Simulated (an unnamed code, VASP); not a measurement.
# ZrB2 (ZrB2 strained to the junction's net): VASP beside the unnamed code

Aim: how closely do two programs agree when they are given the same cell, functional and k mesh? The structure shown is the end of the unnamed-code relaxation below.

Program: the unnamed code. Level of theory: plane waves, with VASP 6.6.1 beside it; PBE. Results are calculated unless marked as measured.

### 1. Set-up

The structure is hexagonal, space group P6/mmm (No. 191). The conventional cell has a = 3.199 Å, b = 3.199 Å, c = 3.526 Å, α = 90.00°, β = 90.00°, γ = 120.00°. Zr has 12 B at 2.55 Å nearest. Nearest to B lie 3 B at 1.85 Å and 6 Zr at 2.55 Å. Farther neighbours are not listed.

### 2. The unnamed code: relaxation, PBE

The unnamed code runs on its default PAW (the set named soft_2) files.

This run makes the geometry at which the two programs are then compared.

Input file input.yaml:

```yaml
crystal:
  lattice:
    - [3.199, 0.0, 0.0]
    - [-1.5995, 2.7704152667, 0.0]
    - [0.0, 0.0, 3.5351525157]
  atoms:
    - { symbol: Zr, position: [0.0, 0.0, 0.0] }
    - { symbol: B, position: [0.3333333333, 0.6666666667, 0.5] }
    - { symbol: B, position: [0.6666666667, 0.3333333333, 0.5] }
kpoints:
  mp_grid: { grid: [12, 12, 9] }
scf:
  occupations: { method: fermi_dirac, width: 0.1 }
  max_iter: 150
hamiltonian:
  xc: pbe
relax:
  f_tol: 0.01
  max_steps: 40
  cell: { fix: [a, b, angles] }
```

Command:

```
> dft run input.yaml --threads 4 --pin off --max-ram 10240MiB --backend cpu --events-out ev --progress --plain --runs-dir out
```

Numbers of over 12 decimals in the logs are rounded to 6 here.

The program printed:

```text
Engine: dft, aarch64-unknown-linux-gnu
Pseudopotentials: kind: paw
Pseudopotential: Zr, paw, valence charge 12, recommended cutoff 420 eV (normal), Zr.paw
Pseudopotential: B, paw, valence charge 3, recommended cutoff 420 eV (normal), B.paw
Functional definition: PBE
  parameter kappa = 0.804
  parameter beta = 0.066725
  exchange = pbe_x(kappa = kappa, mu = beta*pi^2/3)
  correlation = pbe_c(beta = beta)
Crystal: 3 atoms, lattice volume = 31.330 Å³
Basis set: ecut = 420 eV, 575 PW (Γ), exchange–correlation on 48×48×48 points (8 copies of the dense FFT grid, shifted against one another)
Bands: 13, of which v1, the nominal top of the filled ones, is band 9 counted from 1 (8 counted from 0)
Symmetry: 24 space group operations
Space group: P6/mmm (ITA 191), of the structure as read, at distance tolerance 3.2e-5 Å
k-points: 95 of 1296
Non-local potential: Zr, projectors of the file, l = 0: 3, l = 1: 2, l = 2: 2, l = 3: 2
Non-local potential: B, projectors of the file, l = 0: 2, l = 1: 2, l = 2: 1
PAW form: soft (Blöchl's): semilocal exchange-correlation on the pseudo side does not see the compensation charge
PAW one-centre angular grid: Zr, 590 points (default); XC on 64 Gauss nodes
PAW one-centre angular grid: B, 110 points (default); XC on 64 Gauss nodes
Initial density: superposition of atomic densities (neutral atoms: chi_scale 0, normalization atom), corrected by the library's trained network
Initial wavefunctions: pseudopotential atomic-orbital guess
Functional: x = pbe(κ = 0.804, μ = 0.219515), c = pbe(β = 0.066725)
SCF iter   1: F=—  HF=-4498.719565 eV  |F-HF|=—  |Δ(HF+E_count)|=         —  Δρ=1.61e-3  dr2=7.08e-4  ethr=1.77e-3  ⟨swp⟩=4.8  Hψ=5969  notcnv=0
preconditioner: auto → none  [metal: Δε(μ)=0.174 eV  Ē_g=8.730 eV  σ=0.100 eV  W_gap=0.40  n_scr=8 (ndim 8)  ℏωp=21.0 eV  f_vac=0.000  D(μ)=0.23/eV (n_scr^D=0)  sad-step TF]
SCF iter   2: F=—  HF=-4498.719490 eV  |F-HF|=—  |Δ(HF+E_count)|=   7.52e-5  Δρ=8.63e-4  dr2=2.13e-4  ethr=3.93e-6  ⟨swp⟩=2.4  Hψ=2683  notcnv=0
SCF iter   3: F=—  HF=-4498.719509 eV  |F-HF|=—  |Δ(HF+E_count)|=   1.93e-5  Δρ=3.13e-4  dr2=3.71e-5  ethr=1.18e-6  ⟨swp⟩=2.0  Hψ=1714  notcnv=0
SCF iter   4: F=—  HF=-4498.719510 eV  |F-HF|=—  |Δ(HF+E_count)|=   1.32e-6  Δρ=9.37e-5  dr2=1.77e-6  ethr=2.06e-7  ⟨swp⟩=2.8  Hψ=2093  notcnv=0
iter 5 did not close the SCF: its close was put off for the readings that it lacked (scf_convergence_deferred on its scf_iter line)
SCF iter   5: F=-4498.719510 eV  HF=-4498.719510 eV  |F-HF|=6.79e-8  |Δ(HF+E_count)|=   3.34e-7  Δρ=2.01e-5  dr2=9.38e-8  ethr=9.81e-9  ⟨swp⟩=2.1  Hψ=1998  notcnv=0
SCF iter   6: F=-4498.719510 eV  HF=-4498.719510 eV  |F-HF|=1.41e-9  |Δ(HF+E_count)|=   2.22e-8  Δρ=2.37e-6  dr2=1.84e-9  ethr=5.21e-10  ⟨swp⟩=2.0  Hψ=4557  notcnv=0
SCF 1 converged in 6 iterations: F = -4498.719510 eV  dr2 = 1.84e-9
  greatest PAW one-centre occupation: 0.996 electrons in one spin orbital (limit 2), on the Zr atom at site 0 (counted from 0), in its partial waves of l = 0
relax step   1: F+E_penalty+E_count = -4498.71950999 eV  Δ(F+E_penalty+E_count) = +0.000e0 eV  max|allowed force component| = 1.542e-16 eV/Å  Δτ_max = 0.0000 Å  P = -3.736 GPa  Ω = 31.330 Å³  fix = [a, b, alpha, beta, gamma]  reactions: a -5.075, b -5.075 GPa  (6 SCF iters, dr2 threshold 1.00e-7 eV, accepted)
[...]
relax step   2: F+E_penalty+E_count = -4498.71971097 eV  Δ(F+E_penalty+E_count) = -2.010e-4 eV  max|allowed force component| = 1.480e-16 eV/Å  Δτ_max = 0.0000 Å  P = -2.670 GPa  Ω = 31.177 Å³  energy of the carried Pulay correction = +1.913e-4 eV  fix = [a, b, alpha, beta, gamma]  reactions: a -4.528, b -4.528 GPa  (4 SCF iters, dr2 threshold 3.00e-7 eV, accepted)
[...]
relax step   3: F+E_penalty+E_count = -4498.71986378 eV  Δ(F+E_penalty+E_count) = -1.528e-4 eV  max|allowed force component| = 1.850e-16 eV/Å  Δτ_max = 0.0000 Å  P = -3.202 GPa  Ω = 31.253 Å³  energy of the carried Pulay correction = +9.612e-5 eV  fix = [a, b, alpha, beta, gamma]  reactions: a -4.802, b -4.802 GPa  (3 SCF iters, dr2 threshold 3.00e-7 eV, accepted)
[...]
relax step   4: F+E_penalty+E_count = -4498.71976671 eV  Δ(F+E_penalty+E_count) = +9.707e-5 eV  max|allowed force component| = 1.480e-16 eV/Å  Δτ_max = 0.0000 Å  P = -3.207 GPa  Ω = 31.253 Å³  fix = [a, b, alpha, beta, gamma]  reactions: a -4.805, b -4.805 GPa  stress off target by 1.30e-2 GPa on what of the cell is left free  SCF on the basis re-selected at this cell (its energy is not comparable with the rows above)  (5 SCF iters)
basis re-selected at this cell: Δ(F+E_penalty+E_count) = +9.707e-5 eV, ΔP = -0.005 GPa vs the last step (what re-selecting the basis moved, of the pressure what is left beyond the Pulay correction that the steps carried, after the strain that the cell walked since its last selection, with what the two solves' SCF thresholds leave and, on support functions, any second-order correction that the steps lacked; it is no m [...]
SCF converged after 5 iterations
Free energy (F): -4498.719767 eV
Harris-Foulkes:  -4498.719767 eV  (|F-HF|=1.82e-12)
Internal energy: -4498.711488 eV  (E = F + TS)
E sigma→0 (E₀):  -4498.715627 eV
Entropy (-TS):   -0.008279 eV (-2.760 meV/atom)
Fermi energy:    15.559084 eV
--- Per-component energies (eV) ---
  E_band       = -30.004927
  E_kinetic    = 433.607271
  E_local      = -564.535633  (includes V_loc(G=0)·N_el)
  E_nonlocal   = 100.417940
  E_hartree    = 178.190119
  E_xc         = -228.449302
  E_vxc        = -270.684287  (∫ρ·V_xc dr)
  E_paw        = -3110.805125  (= ΣΔE_a)
  E_vpaw       = -85.190501  (= ΣTr[D̂ρ^β])
  E_aug_tail   = 0.000016  (compensation charges beyond the density's cutoff)
  E_ewald      = -1307.136774
  E_smearing   = -0.008279  (= −TS)
  E_closure    = -0.000000  (closes the sum)
  Σ components = -4498.719767   (vs F -4498.719767, Δ=0.00e0)
--- Forces (eV/Å), atoms counted from 1 ---
  atom   1  Zr     0.00000000    -0.00000000     0.00000000
  atom   2  B     -0.00000000    -0.00000000     0.00000000
  atom   3  B     -0.00000000     0.00000000     0.00000000
  max |Σ_I F_I| component: 7.40e-17 eV/Å
--- Stress (GPa, compression-positive) ---
       -4.804541      -0.000000       0.000000
        0.000000      -4.804541       0.000000
        0.000000       0.000000      -0.012994
  P = ⅓ Tr σ = -3.2074 GPa (-32.074 kbar)
--- Relaxed structure (3 steps of the walk, 3 accepted, 1 SCFs on fresh bases) ---
  F+E_penalty+E_count = -4498.71976671 eV   max|allowed force component| = 1.480e-16 eV/Å   (the final SCF, on the basis selected at the relaxed cell)
  cell:  # Å, volume = 31.2531 Å³
    - [3.199000, 0, 0.0]
    - [-1.599500, 2.770415, 0.0]
    - [0.0, 0.0, 3.526415]
  atoms:
    - { symbol: Zr, position: [0, 0, 0.0] }
    - { symbol: B, position: [0.333333, 0.666667, 0.5] }
    - { symbol: B, position: [0.666667, 0.333333, 0.5] }
```

Wall time 4 s (4 threads of Arm Neoverse N1, shared host); peak memory 0.35 GiB.

### 3. VASP: single point, PBE

The same cell, functional, mesh and smearing now go to VASP, with its own data sets.

Lines of VASP's logs that name or quote its potential files are left out.

Input file INCAR:

```
SYSTEM = ZrB2
PREC = Accurate
ENCUT = 500
EDIFF = 1E-06
NELM = 120
ISMEAR = -1
SIGMA = 0.1
LREAL = .FALSE.
ALGO = Normal
GGA = PE
NBANDS = 15
LASPH = .TRUE.
LORBIT = 11
LWAVE = .FALSE.
LCHARG = .FALSE.
ISIF = 2
GGA_COMPAT = .FALSE.
```

Input file POSCAR:

```
ZrB2
1.0
    3.1990000000      0.0000000000      0.0000000000
   -1.5995000000      2.7704152667      0.0000000000
    0.0000000000      0.0000000000      3.5264149321
Zr B
1 2
Direct
    0.0000000000      0.0000000000      0.0000000000
    0.3333333333      0.6666666667      0.5000000000
    0.6666666667      0.3333333333      0.5000000000
```

Input file KPOINTS:

```
Automatic mesh
0
Gamma
12 12 9
0 0 0
```

PAW data sets: Zr_sv and B (PBE family, release 64).

Command:

```
> mpirun -np 1 vasp_std
```

The program printed:

```text
[banner, memory and clock lines left out]
running    1 mpi-ranks, on    1 nodes
 distrk:  each k-point on    1 cores,    1 groups
 distr:  one band on    1 cores,    1 groups

 POSCAR found type information on POSCAR ZrB
 POSCAR found :  2 types and       3 ions
 LDA part: xc-table for (Slater+PW92), standard interpolation
 POSCAR, INCAR and KPOINTS ok, starting setup
 FFT: planning ... GRIDC
 FFT: planning ... GRID_SOFT
 FFT: planning ... GRID
 WAVECAR not read
 entering main loop
       N       E                     dE             d eps       ncg     rms          rms(c)
DAV:   1     0.990969232180E+02    0.99097E+02   -0.94694E+03  2850   0.116E+03
DAV:   2    -0.234080414529E+02   -0.12250E+03   -0.11827E+03  3550   0.295E+02
DAV:   3    -0.275205540859E+02   -0.41125E+01   -0.40930E+01  4598   0.469E+01
DAV:   4    -0.275880468275E+02   -0.67493E-01   -0.67479E-01  3328   0.555E+00
DAV:   5    -0.275894404653E+02   -0.13936E-02   -0.13936E-02  4428   0.571E-01    0.209E+01
DAV:   6    -0.250174504407E+02    0.25720E+01   -0.61934E+00  3487   0.169E+01    0.838E+00
DAV:   7    -0.249784806821E+02    0.38970E-01   -0.70795E-01  4226   0.528E+00    0.300E+00
DAV:   8    -0.249810530008E+02   -0.25723E-02   -0.93028E-02  3450   0.260E+00    0.536E-01
DAV:   9    -0.249771169155E+02    0.39361E-02   -0.19613E-02  3614   0.107E+00    0.180E-01
DAV:  10    -0.249769454800E+02    0.17144E-03   -0.11700E-03  3367   0.318E-01    0.397E-02
DAV:  11    -0.249769551870E+02   -0.97070E-05   -0.52560E-05  4045   0.707E-02    0.107E-02
DAV:  12    -0.249769540030E+02    0.11841E-05   -0.25912E-06  3077   0.116E-02    0.382E-03
DAV:  13    -0.249769540048E+02   -0.18381E-08   -0.28427E-07  1684   0.502E-03
   1 F= -.24976954E+02 E0= -.24972816E+02  d E =-.827588E-02
```

OUTCAR, selected parts (step 3):

```text
ion  position               nearest neighbor table
   1  0.000  0.000  0.000-   2 2.55   3 2.55   2 2.55   3 2.55   2 2.55   2 2.55   3 2.55   3 2.55
                             3 2.55   3 2.55   2 2.55   2 2.55
   2  0.333  0.667  0.500-   3 1.85   3 1.85   3 1.85   1 2.55   1 2.55   1 2.55   1 2.55   1 2.55
                             1 2.55
   3  0.667  0.333  0.500-   2 1.85   2 1.85   2 1.85   1 2.55   1 2.55   1 2.55   1 2.55   1 2.55
                             1 2.55

  LATTYP: Found a hexagonal cell.
 ALAT       =     3.1990000000
 C/A-ratio  =     1.1023491504

 Subroutine GETGRP returns: Found 24 space group operations
 (whereof 24 operations were pure point group operations)

The static configuration has the point symmetry D_6h.

 Found     95 irreducible k-points:

   k-points           NKPTS =     95   k-points in BZ     NKDIM =     95   number of bands    NBANDS=     15

   dimension x,y,z NGX =    24 NGY =   24 NGZ =   28
   dimension x,y,z NGXF=    48 NGYF=   48 NGZF=   56

   ENCUT  =  500.0 eV  36.75 Ry    6.06 a.u.   5.83  5.83  6.43*2*pi/ulx,y,z

   NELECT =      18.0000    total number of electrons

 k-points in reciprocal lattice and weights: Automatic mesh
   0.00000000  0.00000000  0.00000000       0.001
   0.08333333 -0.00000000  0.00000000       0.005
   0.16666667 -0.00000000  0.00000000       0.005
   0.25000000 -0.00000000  0.00000000       0.005
   0.33333333  0.00000000  0.00000000       0.005
   0.41666667 -0.00000000  0.00000000       0.005
   0.50000000 -0.00000000  0.00000000       0.002
   0.08333333  0.08333333  0.00000000       0.005
   0.16666667  0.08333333  0.00000000       0.009
[...]
0.33333333  0.25000000  0.44444444       0.019
   0.33333333  0.33333333  0.44444444       0.003

 average (electrostatic) potential at core
       1 -73.0710       2 -22.2898       3 -22.2898

 E-fermi :  10.3774

 k-point     1 :       0.0000    0.0000    0.0000
  band No.  band energies     occupation
    ...
      5      -2.2913      2.00000
      6       7.6756      2.00000
      7       7.6756      2.00000
      8       7.8325      2.00000
      9       8.0788      2.00000
     10      13.6678      0.00000
     11      13.6678      0.00000
     12      14.5293      0.00000
     13      14.5293      0.00000
     14      14.9410      0.00000
    ...

 k-point     2 :       0.0833   -0.0000    0.0000
  band No.  band energies     occupation
    ...
      5      -2.1547      2.00000
      6       7.2713      2.00000
      7       7.6794      2.00000
      8       7.9286      2.00000
      9       7.9573      2.00000
     10      13.5849      0.00000
     11      13.6943      0.00000
     12      13.8902      0.00000
     13      13.9938      0.00000
     14      15.5350      0.00000
    ...

 k-point     3 :       0.1667   -0.0000    0.0000
  band No.  band energies     occupation
    ...
      5      -1.7601      2.00000
      6       6.3157      2.00000
      7       7.5742      2.00000
      8       7.6616      2.00000
      9       8.2365      2.00000
     10      12.7627      0.00000
     11      13.3697      0.00000
     12      13.6326      0.00000
     13      14.2348      0.00000
     14      16.3589      0.00000
    ...

  Total       -0.9103304     -0.9103304      0.0369064      0.0000000      0.0000000      0.0000000
  in kB      -46.6677744    -46.6677744      1.8919933      0.0000000      0.0000000      0.0000000
  external PRESSURE =     -30.4811851 kB  Pullay stress =       0.0000000 kB

  energy-cutoff  :      500.00
  volume of cell :       31.25
      direct lattice vectors                 reciprocal lattice vectors
     3.199000000  0.000000000  0.000000000     0.312597687  0.180478359  0.000000000
    -1.599500000  2.770415267  0.000000000     0.000000000  0.360956717  0.000000000
     0.000000000  0.000000000  3.526414932     0.000000000  0.000000000  0.283574117

 POSITION                                       TOTAL-FORCE (eV/Angst)
 -----------------------------------------------------------------------------------
      0.00000      0.00000      0.00000        -0.000000      0.000000      0.000000
     -0.00000      1.84694      1.76321         0.000000      0.000000      0.000000
      1.59950      0.92347      1.76321        -0.000000     -0.000000      0.000000
 -----------------------------------------------------------------------------------
    total drift:                               -0.000000      0.000000     -0.000000

  FREE ENERGIE OF THE ION-ELECTRON SYSTEM (eV)
  ---------------------------------------------------
  free  energy   TOTEN  =       -24.9769540048 eV

  energy  without entropy=      -24.9686781273  energy(sigma->0) =      -24.97281607

 total charge
# of ion       s       p       d       tot
------------------------------------------
    1        2.164   6.027   1.751   9.942
    2        0.660   1.221   0.000   1.881
    3        0.660   1.221   0.000   1.881
--------------------------------------------------
tot          3.484   8.469   1.751  13.704

[... 3 further parts left out ...]
```

The run ends at a pressure of -3.05 GPa.

### 4. Side by side

Known differences besides the potentials themselves: the cutoff is 420 eV in the unnamed code and 500 eV in VASP; the unnamed code's pressure holds a Pulay correction, VASP's none. Total energies have different zeros and are not compared.

Both answers:

```tsv
quantity	unnamed code	VASP	difference
pressure (GPa)	-3.21	-3.05	-0.16
```

### 5. Results

```
difference in pressure (single point, PBE) : -0.16 GPa
```

What this shows: The difference in pressure is -0.16 GPa (single point, PBE), within the 1 GPa picked in this series as the mark of a large difference. How closely two codes agree says nothing of how well the functional describes the real material.

[Lines on the potential files, build, host, timing and source positions are cut from VASP's logs without a mark.]

[Logs are printed without paths, hosts, clocks, repeated set-up lines and the standing remarks that a program may print on its own settings, such as how far it seeks lower states.]

[Hosts, paths, dates, database ids (printed as entryN), source tags and the programs' standing remarks are cut or masked in the printed files.]

[VASP runs that did not converge can be left out without a line of their own.]
